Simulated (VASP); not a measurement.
Output of a VASP run:

### OSZICAR
```
...
DAV:   8    -0.194634174666E+02   -0.47039E-06   -0.29018E-06  2736   0.124E-02
   7 F= -.19463417E+02 E0= -.19463232E+02  d E =-.178855E-02
       N       E                     dE             d eps       ncg     rms          rms(c)
DAV:   1    -0.195513920357E+02   -0.87975E-01   -0.32565E+00  2896   0.197E+01    0.245E+00
DAV:   2    -0.195478415820E+02    0.35505E-02   -0.19142E+00  3448   0.113E+01    0.201E+00
DAV:   3    -0.194693380432E+02    0.78504E-01   -0.85256E-01  3568   0.604E+00    0.677E-01
DAV:   4    -0.194617442274E+02    0.75938E-02   -0.71362E-02  3808   0.227E+00    0.274E-01
DAV:   5    -0.194622364520E+02   -0.49222E-03   -0.44017E-03  3152   0.642E-01    0.114E-01
DAV:   6    -0.194626605884E+02   -0.42414E-03   -0.10816E-03  4424   0.186E-01    0.532E-02
DAV:   7    -0.194626793976E+02   -0.18809E-04   -0.19068E-04  3512   0.103E-01    0.948E-03
DAV:   8    -0.194626819963E+02   -0.25987E-05   -0.13222E-05  3328   0.289E-02    0.502E-03
DAV:   9    -0.194626816055E+02    0.39078E-06   -0.18023E-06  2168   0.113E-02
   8 F= -.19462682E+02 E0= -.19462539E+02  d E =-.105269E-02
       N       E                     dE             d eps       ncg     rms          rms(c)
DAV:   1    -0.195033307641E+02   -0.40649E-01   -0.14344E+00  2808   0.131E+01    0.170E+00
DAV:   2    -0.195107979256E+02   -0.74672E-02   -0.10348E+00  3504   0.831E+00    0.141E+00
DAV:   3    -0.194657117816E+02    0.45086E-01   -0.36360E-01  3616   0.401E+00    0.376E-01
DAV:   4    -0.194632264587E+02    0.24853E-02   -0.17892E-02  3648   0.112E+00    0.135E-01
DAV:   5    -0.194634947946E+02   -0.26834E-03   -0.11869E-03  3216   0.259E-01    0.838E-02
DAV:   6    -0.194636412438E+02   -0.14645E-03   -0.64125E-04  4440   0.149E-01    0.278E-02
DAV:   7    -0.194636560891E+02   -0.14845E-04   -0.34502E-05  2936   0.476E-02    0.924E-03
DAV:   8    -0.194636553113E+02    0.77779E-06   -0.14249E-05  4056   0.202E-02    0.346E-03
DAV:   9    -0.194636550896E+02    0.22169E-06   -0.41647E-07  1392   0.633E-03
   9 F= -.19463655E+02 E0= -.19463482E+02  d E =-.202617E-02
       N       E                     dE             d eps       ncg     rms          rms(c)
DAV:   1    -0.194640318448E+02   -0.37653E-03   -0.19207E-02  2688   0.119E+00    0.897E-02
DAV:   2    -0.194640193280E+02    0.12517E-04   -0.18805E-03  2856   0.315E-01    0.731E-02
DAV:   3    -0.194639635906E+02    0.55737E-04   -0.64685E-04  3744   0.188E-01    0.312E-02
DAV:   4    -0.194639428546E+02    0.20736E-04   -0.10521E-04  3248   0.646E-02    0.112E-02
DAV:   5    -0.194639418041E+02    0.10504E-05   -0.59066E-06  2984   0.198E-02    0.292E-03
DAV:   6    -0.194639415002E+02    0.30396E-06   -0.39844E-07  1352   0.571E-03
  10 F= -.19463942E+02 E0= -.19463769E+02  d E =-.286411E-03
       N       E                     dE             d eps       ncg     rms          rms(c)
DAV:   1    -0.194645890094E+02   -0.64721E-03   -0.86451E-02  2688   0.253E+00    0.190E-01
DAV:   2    -0.194645341032E+02    0.54906E-04   -0.84403E-03  2856   0.666E-01    0.155E-01
DAV:   3    -0.194642856805E+02    0.24842E-03   -0.29219E-03  3736   0.400E-01    0.664E-02
DAV:   4    -0.194641936541E+02    0.92026E-04   -0.47795E-04  3272   0.137E-01    0.237E-02
DAV:   5    -0.194641896357E+02    0.40184E-05   -0.26501E-05  3104   0.420E-02    0.621E-03
DAV:   6    -0.194641887869E+02    0.84875E-06   -0.19005E-06  2352   0.120E-02
  11 F= -.19464189E+02 E0= -.19464017E+02  d E =-.533697E-03
```

**OUTCAR**
```
------------------------ aborting loop because EDIFF is reached ----------------------------------------
  FORCE on cell =-STRESS in cart. coord.  units (eV):
  Direction    XX          YY          ZZ          XY          YZ          ZX
  --------------------------------------------------------------------------------------
  Total        0.0208910      0.0208910     -0.0060831     -0.0000000     -0.0000000      0.0000000
  in kB        0.5418393      0.5418394     -0.1577756     -0.0000000     -0.0000000      0.0000000
  external PRESSURE =       0.3086344 kB  Pullay stress =       0.0000000 kB
  volume of cell :       61.77
      direct lattice vectors                 reciprocal lattice vectors
     1.736495408 -3.007698341  0.000000000     0.287936264 -0.166240076  0.000000000
     1.736495408  3.007698341 -0.000000000     0.287936264  0.166240076 -0.000000000
    -0.000000000  0.000000000  5.913724559    -0.000000000  0.000000000  0.169098170
  FREE ENERGIE OF THE ION-ELECTRON SYSTEM (eV)
  ---------------------------------------------------
  free  energy   TOTEN  =       -19.4641887869 eV

  energy  without entropy=      -19.4636736970  energy(sigma->0) =      -19.46401709

 reached required accuracy - stopping structural energy minimisation
```
(Selected blocks of OUTCAR.)

File POSCAR:
```
TiSe2
1
    1.7700000000    -3.0657300000     0.0000000000
    1.7700000000     3.0657300000     0.0000000000
    0.0000000000     0.0000000000     6.0100000000
Ti Se
1 2
Direct
  0.0000000000   0.0000000000   0.0000000000
  0.3333330000   0.6666670000   0.2550000000
  0.6666670000   0.3333330000   0.7450000000
```

Write an INCAR and KPOINTS that could have produced this output.

This is not unique; one that fits is the input of the run itself, PBEsol GGA, plane waves, VASP's PBE PAW potentials (set 64).

### INCAR
```
# general
SYSTEM   =  TiSe2
PREC     =  Accurate
ENCUT    =  400
LREAL    =  .FALSE.
LASPH    =  .TRUE.

# electronic loop
EDIFF    =  1E-6
NELM     =  100
ALGO     =  Normal
LMAXMIX  =  4

# smearing
ISMEAR   =  1
SIGMA    =  0.1

# functional
GGA      =  PS

# ions
IBRION   =  2
NSW      =  60
ISIF     =  3
EDIFFG   =  -0.01

# output
LWAVE    =  .FALSE.
LCHARG   =  .FALSE.
```

### KPOINTS
```
Automatic mesh
0
Gamma
11 11 6
0 0 0
```

POTCAR, in this order: Ti_sv Se (PBE.64 set). Program: vasp_std.

Energy and stress use the plane-wave basis of the starting cell. Without a dispersion term in the relaxation, distances and binding between the weakly bound layers, chains or molecules are unreliable, and so is what depends on them.

The compound is TiSe2 in the 1T layered structure. This run relaxes it. Symmetry was kept, so distortions that lower it aren't found.
